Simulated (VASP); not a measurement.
Given:

Space group Fm-3m (No. 225); a = 6.811 Å, b = 6.811 Å, c = 6.811 Å, α = 90.00°, β = 90.00°, γ = 90.00°

| atom | site | symmetry | x | y | z |
|---|---|---|---|---|---|
| Mg | 8c | -43m | 0.2500 | 0.2500 | 0.2500 |
| Sn | 4a | m-3m | 0.0000 | 0.0000 | 0.0000 |
(The calculation used a cell of 3 atoms; values per cell refer to that cell.)

Computed with PBE GGA, VASP's PBE PAW potentials (set 64) (plane waves; VASP 6.6.1). Run with 480 eV cut-off, 8×8×8 Γ-centred mesh, first-order Methfessel-Paxton smearing of 0.10 eV, potentials Mg Sn_d.

Each relaxation starts from this cell; other phases were not tried.

Q: The cell is relaxed at 1 GPa. What happens?

A: The volume per atom goes from 26.33 to 25.71 Å³ (-2.4 %), and the cell becomes a = 6.757 Å, b = 6.757 Å, c = 6.757 Å, α = 90.00°, β = 90.00°, γ = 90.00°, space group Fm-3m.

Q: The cell is relaxed at 15 GPa. What happens?

A: The volume per atom goes from 26.33 to 20.96 Å³ (-20.4 %), and the cell becomes a = 6.313 Å, b = 6.313 Å, c = 6.313 Å, α = 90.00°, β = 90.00°, γ = 90.00°, space group Fm-3m.

Failed runs are left out, and for metals the shear rows, which the mesh's noise covers.

The compound is Mg2Sn in the antifluorite structure.
